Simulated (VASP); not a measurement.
All values below come from vdW-DF2, VASP's PBE PAW potentials (set 64) (plane waves; VASP).

The input files of a VASP run:

**KPOINTS**
```
k-points along high-symmetry lines
15
Line-mode
Reciprocal
  0.000000   0.000000   0.000000 ! GAMMA
  0.000000   0.500000   0.000000 ! X

  0.000000   0.500000   0.000000 ! X
  0.500000   0.500000   0.000000 ! M

  0.500000   0.500000   0.000000 ! M
  0.000000   0.000000   0.000000 ! GAMMA

  0.000000   0.000000   0.000000 ! GAMMA
  0.500000   0.500000   0.500000 ! R

  0.500000   0.500000   0.500000 ! R
  0.000000   0.500000   0.000000 ! X

  0.500000   0.500000   0.500000 ! R
  0.500000   0.500000   0.000000 ! M
```

INCAR:
```
AGGAC=0.0
ALGO=Normal
EDIFF=1E-7
ENCUT=520
GGA=ML
ICHARG=11
ISMEAR=0
LASPH=.TRUE.
LCHARG=.FALSE.
LMAXMIX=6
LORBIT=11
LREAL=.FALSE.
LUSE_VDW=.TRUE.
LWAVE=.FALSE.
NELM=100
PREC=Accurate
SIGMA=0.05
SYSTEM=Cu3Au
ZAB_VDW=-1.8867
```

### POSCAR
```
Cu3Au
1
    3.9236804995    -0.0000000000    -0.0000000000
   -0.0000000000     3.9236804995    -0.0000000000
    0.0000000000    -0.0000000000     3.9236804995
Cu Au
3 1
Direct
  0.0000000000   0.5000000000   0.5000000000
  0.5000000000   0.0000000000   0.5000000000
  0.5000000000   0.5000000000   0.0000000000
  0.0000000000   0.0000000000   0.0000000000
```

POTCAR, in this order: Cu Au (PBE.64 set). Program: vasp_std. Read from the step before: CHGCAR.

What VASP printed:

**OUTCAR**
```
 ion  position               nearest neighbor table
   1  0.000  0.500  0.500-   2 2.77   3 2.77   4 2.77   3 2.77   4 2.77   2 2.77   4 2.77   4 2.77
                             2 2.77   3 2.77   3 2.77   2 2.77
   2  0.500  0.000  0.500-   1 2.77   3 2.77   4 2.77   3 2.77   4 2.77   1 2.77   3 2.77   3 2.77
                             1 2.77   4 2.77   4 2.77   1 2.77
   3  0.500  0.500  0.000-   1 2.77   2 2.77   4 2.77   1 2.77   2 2.77   2 2.77   4 2.77   2 2.77
                             1 2.77   4 2.77   1 2.77   4 2.77
   4  0.000  0.000  0.000-   1 2.77   2 2.77   3 2.77   1 2.77   2 2.77   1 2.77   3 2.77   1 2.77
                             2 2.77   3 2.77   2 2.77   3 2.77
  LATTYP: Found a simple cubic cell.
 ALAT       =     3.9236804995
 Subroutine PRICEL returns:
 Original cell was already a primitive cell.
 Subroutine GETGRP returns: Found 48 space group operations
The static configuration has the point symmetry O_h .
The dynamic configuration has the point symmetry O_h .
 Subroutine INISYM returns: Found 48 space group operations
   k-points           NKPTS =     90   k-points in BZ     NKDIM =     90   number of bands    NBANDS=     26
   number of dos      NEDOS =    301   number of ions     NIONS =      4
   total plane-waves  NPLWV =  27000
   dimension x,y,z NGX =    30 NGY =   30 NGZ =   30
   dimension x,y,z NGXF=    60 NGYF=   60 NGZF=   60
   ions per type =               3   1
   PREC   = accura    normal or accurate (medium, high low for compatibility)
   ISTART =      0    job   : 0-new  1-cont  2-samecut
   ICHARG =     11    charge: 1-file 2-atom 10-const
   ISPIN  =      1    spin polarized calculation?
   LNONCOLLINEAR =      F non collinear calculations
   LSORBIT =      F    spin-orbit coupling
   INIWAV =      1    electr: 0-lowe 1-rand  2-diag
   ENCUT  =  520.0 eV  38.22 Ry    6.18 a.u.   7.30  7.30  7.30*2*pi/ulx,y,z
   NELM   =    100;   NELMIN=  2; NELMDL= -5     # of ELM steps
   EDIFF  = 0.1E-06   stopping-criterion for ELM
   LREAL  =      F    real-space projection
   NLSPLINE    = F    spline interpolate recip. space projectors
   LMAXMIX     =    6 max onsite mixed and CHGCAR
   VOSKOWN=      0    Vosko Wilk Nusair interpolation
   EDIFFG = 0.1E-05   stopping-criterion for IOM
   NSW    =      0    number of steps for IOM
   NBLOCK =      1;   KBLOCK =      1    inner block; outer block
   IBRION =     -1    ionic relax: 0-MD 1-quasi-New 2-CG
   NFREE  =      0    steps in history (QN), initial steepest desc. (CG)
   ISIF   =      2    stress and relaxation
   ISYM   =      2    0-nonsym 1-usesym 2-fastsym
   TEIN   =    0.0    initial temperature
   TEBEG  =    0.0;   TEEND  =   0.0 temperature during run
   SMASS  =  -3.00    Nose mass-parameter (am)
   PSTRESS=    0.0 pullay stress
   NELECT =      44.0000    total number of electrons
   EFERMI =   0.00;   METHOD = LEGACY
   ISMEAR =     0;   SIGMA  =   0.05  broadening in eV -4-tet -1-fermi 0-gaus
   IALGO  =     38    algorithm
   LDIAG  =      T    sub-space diagonalisation (order eigenvalues)
   IMIX   =      4    mixing-type and parameters
     AMIX     =   0.40;   BMIX     =  1.00
     AMIX_MAG =   1.60;   BMIX_MAG =  1.00
     AMIN     =   0.10
   GGA     = ML    functional components
   VOSKOWN =     0    Vosko Wilk Nusair interpolation
   LHFCALC =     F    Hartree Fock is set to
   LHFONE  =     F    Hartree Fock one center treatment
   AEXX    =    0.0000 exact exchange contribution
   LUSE_VDW   =     T    switch on vdW DFT
   IVDW    =     0    specifies the selected vdW correction
   LEPSILON=     F    determine dielectric tensor
   LRPA    =     F    only Hartree local field effects (RPA)
  energy-cutoff  :      520.00
  volume of cell :       60.41
      direct lattice vectors                 reciprocal lattice vectors
     3.923680500  0.000000000  0.000000000     0.254862749  0.000000000  0.000000000
     0.000000000  3.923680500  0.000000000     0.000000000  0.254862749  0.000000000
     0.000000000  0.000000000  3.923680500     0.000000000  0.000000000  0.254862749
 k-point     1 :   0.0000 0.0000 0.0000  plane waves:    1647
 k-point     2 :   0.0000 0.0357 0.0000  plane waves:    1627
 k-point     3 :   0.0000 0.0714 0.0000  plane waves:    1635
...
```

**OSZICAR**
```
       N       E                     dE             d eps       ncg     rms          rms(c)
DAV:   1     0.371268732577E+03    0.37127E+03   -0.21027E+04  4768   0.267E+03
DAV:   2     0.372859921271E+02   -0.33398E+03   -0.32402E+03  4706   0.441E+02
DAV:   3     0.154792823779E+01   -0.35738E+02   -0.33911E+02  5710   0.180E+02
DAV:   4     0.388506035497E+00   -0.11594E+01   -0.11411E+01  5906   0.339E+01
DAV:   5     0.366117070737E+00   -0.22389E-01   -0.22375E-01  6254   0.360E+00
DAV:   6     0.365317627902E+00   -0.79944E-03   -0.79940E-03  6662   0.591E-01
DAV:   7     0.365303265081E+00   -0.14363E-04   -0.14362E-04  6386   0.730E-02
DAV:   8     0.365303019898E+00   -0.24518E-06   -0.24548E-06  5092   0.841E-03
DAV:   9     0.365303016914E+00   -0.29831E-08   -0.23406E-08  3064   0.149E-03
   1 F= 0.36530302E+00 E0= 0.36671477E+00  d E =-.282350E-02
```

**OUTCAR**
```
 val. band max:        6.4054175109   @ k =   0.4286   0.4286   0.0000

 cond. band min:       6.4137743170   @ k =   0.4643   0.4643   0.4643



 k-point     1 :       0.0000    0.0000    0.0000
  band No.  band energies     occupation
      1      -1.7591      2.00000
      2       1.2161      2.00000
      3       1.2161      2.00000
      4       1.8497      2.00000
      5       1.8497      2.00000
      6       1.8497      2.00000
      7       2.7690      2.00000
      8       3.8684      2.00000
      9       3.8684      2.00000
     10       3.8684      2.00000
     11       4.5277      2.00000
     12       4.5277      2.00000
     13       5.0249      2.00000
     14       5.0273      2.00000
     15       5.0273      2.00000
     16       5.1512      2.00000
     17       5.1512      2.00000
     18       5.1512      2.00000
     19       5.2265      2.00000
     20       5.2265      2.00000
     21       5.2265      2.00000
     22       8.2783      0.00000
     23       8.2783      0.00000
     24       8.2783      0.00000
     25      11.7663      0.00000
     26      12.9289      0.00000

 k-point     2 :       0.0000    0.0357    0.0000
  band No.  band energies     occupation
      1      -1.7453      2.00000
      2       1.2209      2.00000
      3       1.2222      2.00000
      4       1.8521      2.00000
      5       1.8527      2.00000
      6       1.8527      2.00000
      7       2.7723      2.00000
      8       3.8654      2.00000
      9       3.8709      2.00000
     10       3.8709      2.00000
     11       4.5236      2.00000
     12       4.5291      2.00000
     13       5.0213      2.00000
     14       5.0223      2.00000
     15       5.0250      2.00000
     16       5.1396      2.00000
     17       5.1396      2.00000
     18       5.1513      2.00000
     19       5.2092      2.00000
     20       5.2092      2.00000
     21       5.2265      2.00000
     22       8.1623      0.00000
     23       8.3155      0.00000
...
```

The density is held fixed in this step, so its total energy and stress have no physical meaning. Unless said otherwise, spin-orbit coupling is left out, though it shifts the bands of the heavy elements here.

The compound is Cu3Au in the L1_2 structure. It was relaxed first, which changed the volume by +15 %.
